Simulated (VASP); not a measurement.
# RuBr2 in VASP: notebook

Runs on RuBr2. Level: PBE+U. Tasks: single point.

All numbers are computed with VASP 6.6.1; they aren't measurements. Logs are shortened: lines on timing, memory, paths and dates and some standing lists are left out, and cuts for length are marked.

**1. The cell of the first run**

The cell holds a slab with vacuum, 3 atoms: a = 3.659 Å, b = 3.659 Å, c = 16.450 Å, α = 90.00°, β = 90.00°, γ = 120.00°.

**2. Single point, PBE+U, collinear spin, ferromagnetic start**

INCAR

```
PREC = Accurate
ENCUT = 520
EDIFF = 1E-7
ISMEAR = -1
SIGMA = 0.05
LREAL = F
LASPH = T
NELM = 150
ALGO = Normal
ISIF = 2
LWAVE = F
LCHARG = F
ISPIN = 2
MAGMOM = 2 0 0
LORBIT = 11
LMAXMIX = 4
LDAU = T
LDAUTYPE = 2
LDAUL = 2 -1
LDAUU = 1 0
LDAUJ = 0 0
LDAUPRINT = 1
GGA = PE
NBANDS = 25
```

KPOINTS

```
regular mesh
0
Gamma
  8 8 1
```

POSCAR

```
RuBr2
1.0
    3.6592614975      0.0000000000      0.0000000000
   -1.8296307488      3.1690134160      0.0000000000
    0.0000000000      0.0000000000     16.4500000000
Ru Br
1 2
Direct
    0.0000000000      0.0000000000      0.5000000000
    0.3333333333      0.6666666667      0.6056761060
    0.3333333333      0.6666666667      0.3943238940
```

Potentials or basis: VASP PAW PBE potentials, release 64 (Ru_pv, Br).

Started as:

```bash
cat potpaw_PBE.64/Ru_pv/POTCAR potpaw_PBE.64/Br/POTCAR > POTCAR
mpirun -np 1 vasp_std > vasp.out
```

OUTCAR:

```text
PREC = Accurate
   ENCUT = 520
   EDIFF = 1E-7
   ISMEAR = -1
   LREAL = F
   LASPH = T
   NELM = 150
   ISIF = 2
   ISPIN = 2
   LORBIT = 11
   GGA = PE

 ion  position               nearest neighbor table
   1  0.000  0.000  0.500-   2 2.74   3 2.74   2 2.74   3 2.74   2 2.74   3 2.74
   2  0.333  0.667  0.606-   1 2.74   1 2.74   1 2.74
   3  0.333  0.667  0.394-   1 2.74   1 2.74   1 2.74

  LATTYP: Found a hexagonal cell.
 ALAT       =     3.6592614975
 C/A-ratio  =     4.4954425944

  Lattice vectors:

 A1 = (   3.6592614975,   0.0000000000,   0.0000000000)
 A2 = (  -1.8296307488,   3.1690134160,   0.0000000000)
 A3 = (   0.0000000000,   0.0000000000,  16.4500000000)

Analysis of symmetry for initial positions (statically):
=====================================================================
 Subroutine PRICEL returns:
 Original cell was already a primitive cell.

 Routine SETGRP: Setting up the symmetry group for a
 hexagonal supercell.

 Subroutine GETGRP returns: Found 12 space group operations
 (whereof 12 operations were pure point group operations)
 out of a pool of 24 trial point group operations.

The static configuration has the point symmetry D_3h.

Analysis of symmetry for dynamics (positions and initial velocities):
=====================================================================
 Subroutine PRICEL returns:
 Original cell was already a primitive cell.

 Routine SETGRP: Setting up the symmetry group for a
 hexagonal supercell.

 Subroutine GETGRP returns: Found 12 space group operations
 (whereof 12 operations were pure point group operations)
 out of a pool of 24 trial point group operations.

The dynamic configuration has the point symmetry D_3h.

Analysis of structural, dynamic, and magnetic symmetry:
=====================================================================
 Subroutine PRICEL returns:
 Original cell was already a primitive cell.

 Routine SETGRP: Setting up the symmetry group for a
 hexagonal supercell.

 Subroutine GETGRP returns: Found 12 space group operations
 (whereof 12 operations were pure point group operations)
 out of a pool of 24 trial point group operations.

The overall configuration has the point symmetry D_3h.

 Subroutine INISYM returns: Found 12 space group operations
 (whereof 12 operations are pure point group operations),
 and found     1 'primitive' translations

----------------------------------------------------------------------------------------

                                     Primitive cell

  volume of cell :     190.7583

  direct lattice vectors                    reciprocal lattice vectors
     3.659261498  0.000000000  0.000000000     0.273279185  0.157777811  0.000000000
    -1.829630749  3.169013416  0.000000000     0.000000000  0.315555622  0.000000000
     0.000000000  0.000000000 16.450000000     0.000000000  0.000000000  0.060790274

  length of vectors
     3.659261498  3.659261498 16.450000000     0.315555622  0.315555622  0.060790274

  position of ions in fractional coordinates (direct lattice)
     0.000000000  0.000000000  0.500000000
     0.333333333  0.666666667  0.605676106
     0.333333333  0.666666667  0.394323894

  ion indices of the primitive-cell ions
   primitive index   ion index
                 1           1
                 2           2
                 3           3

----------------------------------------------------------------------------------------

 KPOINTS: regular mesh

Automatic generation of k-mesh.
 Grid dimensions read from file:
[... 61 lines left out ...]
   NELECT =      28.0000    total number of electrons
   NUPDOWN=      -1.0000    fix difference up-down
   EMIN   =  10.00;   EMAX   =-10.00  energy-range for DOS
   EFERMI =   0.00;   METHOD = LEGACY
   ISMEAR =    -1;   SIGMA  =   0.05  broadening in eV -4-tet -1-fermi 0-gaus
   EFERMI_NEDOS =   21; number of points for ismear=-14 and -15
   IALGO  =     38    algorithm
   IMIX   =      4    mixing-type and parameters
     AMIX     =   0.40;   BMIX     =  1.00
     AMIX_MAG =   1.60;   BMIX_MAG =  1.00
  volume/ion in A,a.u.               =      63.59       429.10
  Fermi-wavevector in a.u.,A,eV,Ry     =   0.863574  1.631919 10.146688  0.745761
  Thomas-Fermi vector in A             =   1.981544
   LORBIT       =     11    0 simple, 1 ext, 2 COOP (PROOUT), +10 PAW based schemes
 LDA+U is selected, type is set to LDAUTYPE =  2
   angular momentum for each species LDAUL =     2   -1
   U (eV)           for each species LDAUU =   1.0  0.0
   J (eV)           for each species LDAUJ =   0.0  0.0
   GGA     = PE    functional components
   LHFCALC =     F    Hartree Fock is set to
   AEXX    =    0.0000 exact exchange contribution
   IVDW    =     0    specifies the selected vdW correction
   LEPSILON=     F    determine dielectric tensor
   LRPA    =     F    only Hartree local field effects (RPA)
 spin polarized calculation
  energy-cutoff  :      520.00
  volume of cell :      190.76
 maximum number of plane-waves:      5161
 NGX is ok and might be reduce to    28
   NGX = 13   NGY = 13   NGZ = 61

atom =   1  type =  1  l = 2

 onsite density matrix

spin component  1

  0.8844  0.0000  0.0000  0.0000  0.0000
  0.0000  0.9113 -0.0000 -0.0000  0.0000
  0.0000 -0.0000  0.8775  0.0000  0.0000
  0.0000 -0.0000  0.0000  0.9113  0.0000
  0.0000  0.0000  0.0000  0.0000  0.8844

spin component  2

  0.2699 -0.0000  0.0000 -0.0000  0.0000
 -0.0000  0.2022  0.0000 -0.0000 -0.0000
  0.0000  0.0000  0.4476 -0.0000  0.0000
 -0.0000 -0.0000 -0.0000  0.2022  0.0000
  0.0000 -0.0000  0.0000  0.0000  0.2699

 occupancies and eigenvectors

  o =  0.2022  v =  0.0000  0.0000  0.0000  0.0000  0.0000  0.0000  0.2906 -0.0000  0.9569 -0.0000      0.0000  0.0000  0.0000  0.0000  0.0000  0.0000  0.0000  0.0000  0.0000  0.0000
  o =  0.2022  v =  0.0000  0.0000  0.0000  0.0000  0.0000  0.0000  0.9569 -0.0000 -0.2906  0.0000      0.0000  0.0000  0.0000  0.0000  0.0000  0.0000  0.0000  0.0000  0.0000  0.0000
  o =  0.2699  v =  0.0000  0.0000  0.0000  0.0000  0.0000  0.9998  0.0000 -0.0000 -0.0000 -0.0223      0.0000  0.0000  0.0000  0.0000  0.0000  0.0000  0.0000  0.0000  0.0000  0.0000
  o =  0.2699  v =  0.0000  0.0000  0.0000  0.0000  0.0000  0.0223 -0.0000 -0.0000  0.0000  0.9998      0.0000  0.0000  0.0000  0.0000  0.0000  0.0000  0.0000  0.0000  0.0000  0.0000
  o =  0.4476  v =  0.0000  0.0000  0.0000  0.0000  0.0000 -0.0000 -0.0000 -1.0000  0.0000 -0.0000      0.0000  0.0000  0.0000  0.0000  0.0000  0.0000  0.0000  0.0000  0.0000  0.0000
  o =  0.8775  v =  0.0000  0.0000 -1.0000  0.0000  0.0000  0.0000  0.0000  0.0000  0.0000  0.0000      0.0000  0.0000  0.0000  0.0000  0.0000  0.0000  0.0000  0.0000  0.0000  0.0000
  o =  0.8844  v =  0.0769  0.0000 -0.0000 -0.0000 -0.9970  0.0000  0.0000  0.0000  0.0000  0.0000      0.0000  0.0000  0.0000  0.0000  0.0000  0.0000  0.0000  0.0000  0.0000  0.0000
  o =  0.8844  v =  0.9970 -0.0000  0.0000  0.0000  0.0769  0.0000  0.0000  0.0000  0.0000  0.0000      0.0000  0.0000  0.0000  0.0000  0.0000  0.0000  0.0000  0.0000  0.0000  0.0000
  o =  0.9113  v = -0.0000 -0.2906 -0.0000 -0.9568 -0.0000  0.0000  0.0000  0.0000  0.0000  0.0000      0.0000  0.0000  0.0000  0.0000  0.0000  0.0000  0.0000  0.0000  0.0000  0.0000
  o =  0.9113  v =  0.0000  0.9568  0.0000 -0.2906  0.0000  0.0000  0.0000  0.0000  0.0000  0.0000      0.0000  0.0000  0.0000  0.0000  0.0000  0.0000  0.0000  0.0000  0.0000  0.0000

 number of electron      27.9999995 magnetization       3.9985721

 Free energy of the ion-electron system (eV)
  ---------------------------------------------------
  ext. energy  EPLUGINS =         0.00000000
  ---------------------------------------------------
  free energy    TOTEN  =       -10.88619108 eV

  energy without entropy =      -10.88569155  energy(sigma->0) =      -10.88594131

 E-fermi :  -1.7984     XC(G=0):  -4.3445

 val. band max:       -2.0928859791   @ k =   0.5000   0.0000   0.0000
 cond. band min:      -1.5533447507   @ k =   0.3750   0.2500   0.0000
 fundamental gap:      0.5395412285
 Fermi energy:        -1.7984410687

 spin component 1

 k-point     1 :       0.0000    0.0000    0.0000
  band No.  band energies     occupation
      1     -45.8222      1.00000
      2     -45.8222      1.00000
      3     -45.6564      1.00000
      4     -17.5976      1.00000
      5     -17.1846      1.00000
      6      -7.4850      1.00000
[... 269 lines left out ...]
     24       7.4189      0.00000
     25       7.9830      0.00000
 Fermi energy:        -1.7984410687

 spin component 2

 k-point     1 :       0.0000    0.0000    0.0000
  band No.  band energies     occupation
      1     -43.3737      1.00000
      2     -43.3737      1.00000
      3     -43.2776      1.00000
      4     -17.2821      1.00000
      5     -16.8652      1.00000
      6      -6.9761      1.00000
[... 269 lines left out ...]
     24       7.6648      0.00000
     25       8.1080      0.00000

------------------------ aborting loop because EDIFF is reached ----------------------------------------

  FORCE on cell =-STRESS in cart. coord.  units (eV):
  Direction    XX          YY          ZZ          XY          YZ          ZX
  --------------------------------------------------------------------------------------
  -------------------------------------------------------------------------------------
  Total        0.0305965      0.0305965      0.0583919     -0.0000000     -0.0000000      0.0000000
  in kB        0.2569796      0.2569796      0.4904327     -0.0000000     -0.0000000      0.0000000
  external PRESSURE =       0.3347973 kB  Pullay stress =       0.0000000 kB

 VOLUME and BASIS-vectors are now :
 -----------------------------------------------------------------------------
  energy-cutoff  :      520.00
  volume of cell :      190.76
      direct lattice vectors                 reciprocal lattice vectors
     3.659261498  0.000000000  0.000000000     0.273279185  0.157777811  0.000000000
    -1.829630749  3.169013416  0.000000000     0.000000000  0.315555622  0.000000000
     0.000000000  0.000000000 16.450000000     0.000000000  0.000000000  0.060790274

 POSITION                                       TOTAL-FORCE (eV/Angst)
 -----------------------------------------------------------------------------------
      0.00000      0.00000      8.22500        -0.000000      0.000000      0.000000
     -0.00000      2.11268      9.96337         0.000000     -0.000000      0.021410
     -0.00000      2.11268      6.48663         0.000000      0.000000     -0.021410
 -----------------------------------------------------------------------------------
    total drift:                                0.000000     -0.000000     -0.000000

  FREE ENERGIE OF THE ION-ELECTRON SYSTEM (eV)
  ---------------------------------------------------
  free  energy   TOTEN  =       -10.8861910808 eV

  energy  without entropy=      -10.8856915477  energy(sigma->0) =      -10.88594131

 total charge

# of ion       s       p       d       tot
------------------------------------------
    1        0.203   6.117   5.824  12.143
    2        1.620   3.188   0.030   4.838
    3        1.620   3.188   0.030   4.838
--------------------------------------------------
tot          3.443  12.493   5.883  21.819

 magnetization (x)

# of ion       s       p       d       tot
------------------------------------------
    1        0.017   0.016   3.068   3.101
    2        0.019   0.269   0.005   0.293
    3        0.019   0.269   0.005   0.293
--------------------------------------------------
tot          0.056   0.555   3.077   3.687
```

It took 96 s on 1 thread of Intel Xeon 6975P-C (Granite Rapids), shared host; peak memory 0.41 GiB.

What came out:

| Quantity | Value |
| --- | --- |
| Free energy | -10.8862 eV |
| Largest force | 0.021 eV/Å |
| Band gap on the k mesh | 0.54 eV (least direct gap 0.64 eV) |
| Net moment | 4.00 μB per cell |
| Site moments | Ru +3.10; Br +0.29 μB |
| Valence electrons inside the program's atomic spheres | Ru 12.14; Br 4.84 |

Forces on the atoms (eV/Å):
```
Ru   0.000  0.000  0.000
Br   0.000  0.000  0.021
Br   0.000  0.000 -0.021
```

Eigenvalues of the final occupation matrices:
```
    site  spin  trace               eigenvalues
site 1 d     1   4.47  0.88 0.88 0.88 0.91 0.91
site 1 d     2   1.39  0.20 0.20 0.27 0.27 0.45
```

Caveat: there is no dipole correction, which matters where the two faces differ; semilocal functionals underestimate gaps, and a narrow one can read as zero.

**3. Single point, PBE+U, collinear spin, ferromagnetic start**

This run uses another cell than the first one.

INCAR

```
PREC = Accurate
ENCUT = 520
EDIFF = 1E-6
ISMEAR = -1
SIGMA = 0.05
LREAL = False
LASPH = True
NELM = 150
ALGO = Normal
ISIF = 2
LWAVE = False
LCHARG = False
ISPIN = 2
MAGMOM = 2 0 0
LORBIT = 11
LMAXMIX = 4
LDAU = True
LDAUTYPE = 2
LDAUL = 2 -1
LDAUU = 1 0
LDAUJ = 0 0
LDAUPRINT = 1
GGA = PE
NBANDS = 25
```

KPOINTS

```
Automatic mesh
0
Gamma
  8 8 1
```

POSCAR

```
RuBr2
1.0
    3.6646707963      0.0000000000      0.0000000000
   -1.8323353982      3.1736980060      0.0000000000
    0.0000000000      0.0000000000     16.4500000000
Ru Br
1 2
Direct
    0.0000000000      0.0000000000      0.5000000000
    0.3333333333      0.6666666667      0.6055201667
    0.3333333333      0.6666666667      0.3944798333
```

Potentials or basis: VASP PAW PBE potentials, release 64 (Ru_pv, Br).

Started as:

```bash
cat potpaw_PBE.64/Ru_pv/POTCAR potpaw_PBE.64/Br/POTCAR > POTCAR
mpirun -np 1 vasp_std > vasp.out
```

It took 81 s on 1 thread of Intel Xeon 6975P-C (Granite Rapids), shared host; peak memory 0.4 GiB.

The run converged. Its results:

- Free energy: -10.8861 eV
- Largest force: 0.027 eV/Å
- Band gap on the k mesh: 0.53 eV (least direct gap 0.64 eV)
- Net moment: 4.00 μB per cell
- Site moments: Ru +3.10; Br +0.29 μB
- Valence electrons inside the program's atomic spheres: Ru 12.14; Br 4.84

Forces on the atoms (eV/Å):
```
Ru   0.000  0.000  0.000
Br   0.000  0.000  0.027
Br   0.000  0.000 -0.027
```

Levels at points of the mesh, in eV from the valence-band top:
Spin up:
| k point | band 12 | band 13 | band 14 | band 15 | band 16 | band 17 | band 18 | band 19 | band 20 | band 21 |
| --- | --- | --- | --- | --- | --- | --- | --- | --- | --- | --- |
| (0.00, 0.00, 0.00) | -2.17 | -0.49 | -0.49 | -0.45 | -0.45 | 2.77 | 5.08 | 5.33 | 6.27 | 6.93 |
| (0.50, 0.00, 0.00) | -2.28 | -1.67 | -1.45 | -0.16 | 0.00 | 3.95 | 5.38 | 6.71 | 7.68 | 8.45 |
Spin down:
```
           k point  band 8  band 9  band 10  band 11  band 12  band 13  band 14  band 15  band 16  band 17
(0.00, 0.00, 0.00)   -2.30   -2.30    -1.78    -1.78    -0.25     1.11     1.11     1.31     1.31     3.22
(0.50, 0.00, 0.00)   -3.84   -2.74    -2.33    -2.12    -0.51     0.95     0.99     1.94     2.08     4.70
```

Eigenvalues of the final occupation matrices:
| site | spin | trace | eigenvalues |
| --- | --- | --- | --- |
| site 1 d | 1 | 4.47 | 0.88 0.88 0.88 0.91 0.91 |
| site 1 d | 2 | 1.39 | 0.20 0.20 0.27 0.27 0.45 |

Caveat: there is no dipole correction, which matters where the two faces differ; semilocal functionals underestimate gaps, and a narrow one can read as zero.
